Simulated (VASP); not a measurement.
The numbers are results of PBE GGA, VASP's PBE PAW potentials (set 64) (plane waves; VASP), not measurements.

Input for VASP

INCAR:
```
# general
SYSTEM =VO2
PREC   =Accurate
ENCUT  =400
LREAL  =.FALSE.
LASPH  =.TRUE.

# electronic loop
EDIFF  =1E-6
NELM   =100
ALGO   =Normal
LMAXMIX=4

# smearing
ISMEAR =0
SIGMA  =0.1

# functional
GGA    =PE

# spin
ISPIN  =2

# ions
ISIF   =2

# output
LWAVE  =.FALSE.
LCHARG =.FALSE.
LORBIT =11
```

### KPOINTS
```
Automatic mesh
0
Gamma
5 5 8
0 0 0
```

### POSCAR
```
VO2
1
    4.4188230000     0.0000000000     0.0000000000
    0.0000000000     4.4188230000     0.0000000000
    0.0000000000     0.0000000000     2.9847550000
V O
2 4
Direct
  0.0000000000   0.0000000000   0.0000000000
  0.5000000000   0.5000000000   0.5000000000
  0.2996400000   0.2996400000   0.0000000000
  0.7003600000   0.7003600000   0.0000000000
  0.2003600000   0.7996400000   0.5000000000
  0.7996400000   0.2003600000   0.5000000000
```

POTCAR, in this order: V_sv O (PBE.64 set). Program: vasp_std. The INCAR's line for the spin-polarised start is left out here.

What VASP printed:

### OUTCAR
```
 ion  position               nearest neighbor table
   1  0.000  0.000  0.000-   3 1.87   4 1.87   5 1.95   6 1.95   5 1.95   6 1.95
   2  0.500  0.500  0.500-   5 1.87   6 1.87   3 1.95   4 1.95   3 1.95   4 1.95
   3  0.300  0.300  0.000-   1 1.87   2 1.95   2 1.95
   4  0.700  0.700  0.000-   1 1.87   2 1.95   2 1.95
   5  0.200  0.800  0.500-   2 1.87   1 1.95   1 1.95
   6  0.800  0.200  0.500-   2 1.87   1 1.95   1 1.95
  LATTYP: Found a simple tetragonal cell.
 ALAT       =     4.4188230000
 C/A-ratio  =     0.6754638056
 Subroutine PRICEL returns:
 Original cell was already a primitive cell.
 Subroutine GETGRP returns: Found 16 space group operations
The static configuration has the point symmetry D_2h.
 The point group associated with its full space group is D_4h.
The dynamic configuration has the point symmetry D_2h.
The overall configuration has the point symmetry D_2h.
 Subroutine INISYM returns: Found 16 space group operations
 Subroutine IBZKPT returns following result:
 Found     30 irreducible k-points:

 Following reciprocal coordinates:
            Coordinates               Weight
  0.000000  0.000000  0.000000      1.000000
  0.200000  0.000000  0.000000      4.000000
...
```

**OSZICAR**
```
       N       E                     dE             d eps       ncg     rms          rms(c)
DAV:   1     0.556129632333E+03    0.55613E+03   -0.24659E+04  3936   0.143E+03
DAV:   2    -0.196592012400E+02   -0.57579E+03   -0.54721E+03  4432   0.474E+02
DAV:   3    -0.672492301160E+02   -0.47590E+02   -0.47078E+02  4384   0.141E+02
DAV:   4    -0.681231814807E+02   -0.87395E+00   -0.87129E+00  4472   0.198E+01
DAV:   5    -0.681349622762E+02   -0.11781E-01   -0.11777E-01  4304   0.237E+00    0.491E+01
DAV:   6    -0.549408698331E+02    0.13194E+02   -0.11175E+02  4376   0.849E+01    0.233E+01
DAV:   7    -0.538620294456E+02    0.10788E+01   -0.56407E+01  4632   0.666E+01    0.215E+01
DAV:   8    -0.518497181555E+02    0.20123E+01   -0.49950E+00  4312   0.207E+01    0.567E+00
DAV:   9    -0.517982828255E+02    0.51435E-01   -0.91646E-01  4888   0.724E+00    0.195E+00
DAV:  10    -0.517829610342E+02    0.15322E-01   -0.91424E-02  4272   0.288E+00    0.974E-01
DAV:  11    -0.517812533049E+02    0.17077E-02   -0.22530E-02  4720   0.116E+00    0.282E-01
DAV:  12    -0.517833427960E+02   -0.20895E-02   -0.84648E-03  4496   0.549E-01    0.270E-01
DAV:  13    -0.517832120002E+02    0.13080E-03   -0.50268E-04  4568   0.245E-01    0.154E-01
DAV:  14    -0.517830688370E+02    0.14316E-03   -0.39227E-04  4840   0.233E-01    0.627E-02
DAV:  15    -0.517831005965E+02   -0.31759E-04   -0.77566E-05  3992   0.679E-02    0.461E-02
DAV:  16    -0.517830951819E+02    0.54146E-05   -0.28784E-05  4640   0.556E-02    0.116E-02
DAV:  17    -0.517830947817E+02    0.40021E-06   -0.19424E-06  3064   0.128E-02
   1 F= -.51783095E+02 E0= -.51768946E+02  d E =-.282973E-01  mag=     2.0000
```

**OUTCAR**
```
------------------------ aborting loop because EDIFF is reached ----------------------------------------
  FORCE on cell =-STRESS in cart. coord.  units (eV):
  Direction    XX          YY          ZZ          XY          YZ          ZX
  --------------------------------------------------------------------------------------
  Total        1.8740071      1.8740071     -5.6198935     -0.0000000      0.0000000      0.0000000
  in kB       51.5181102     51.5181102   -154.4958332     -0.0000000      0.0000000      0.0000000
  external PRESSURE =     -17.1532043 kB  Pullay stress =       0.0000000 kB
  volume of cell :       58.28
      direct lattice vectors                 reciprocal lattice vectors
     4.418823000  0.000000000  0.000000000     0.226304606  0.000000000  0.000000000
     0.000000000  4.418823000  0.000000000     0.000000000  0.226304606  0.000000000
     0.000000000  0.000000000  2.984755000     0.000000000  0.000000000  0.335035874
  FREE ENERGIE OF THE ION-ELECTRON SYSTEM (eV)
  ---------------------------------------------------
  free  energy   TOTEN  =       -51.7830947817 eV

  energy  without entropy=      -51.7547974484  energy(sigma->0) =      -51.76894612

 total charge

# of ion       s       p       d       tot
------------------------------------------
    1        2.287   6.340   2.904  11.531
    2        2.287   6.340   2.904  11.531
    3        1.599   3.500   0.000   5.100
    4        1.599   3.500   0.000   5.100
    5        1.599   3.500   0.000   5.100
    6        1.599   3.500   0.000   5.100
--------------------------------------------------
tot         10.971  26.682   5.808  43.460

 magnetization (x)

# of ion       s       p       d       tot
------------------------------------------
    1        0.015   0.013   1.028   1.056
    2        0.015   0.013   1.028   1.056
    3       -0.002  -0.053   0.000  -0.055
    4       -0.002  -0.053   0.000  -0.055
    5       -0.002  -0.053   0.000  -0.055
    6       -0.002  -0.053   0.000  -0.055
--------------------------------------------------
tot          0.023  -0.188   2.056   1.891
```
(Selected blocks of OUTCAR.)

At this cut-off the stress carries a Pulay error, which pulls relaxed volumes low. The run has a spin-polarised start. Other spin orders were not tried in this run.

The structure comes from a computed database's VO2 entry; how it stands against other phases isn't given here. The cell was not relaxed at this level: the entry's lattice was scaled by 0.98 before the run, which makes the volume 5.9 % smaller than the entry's.
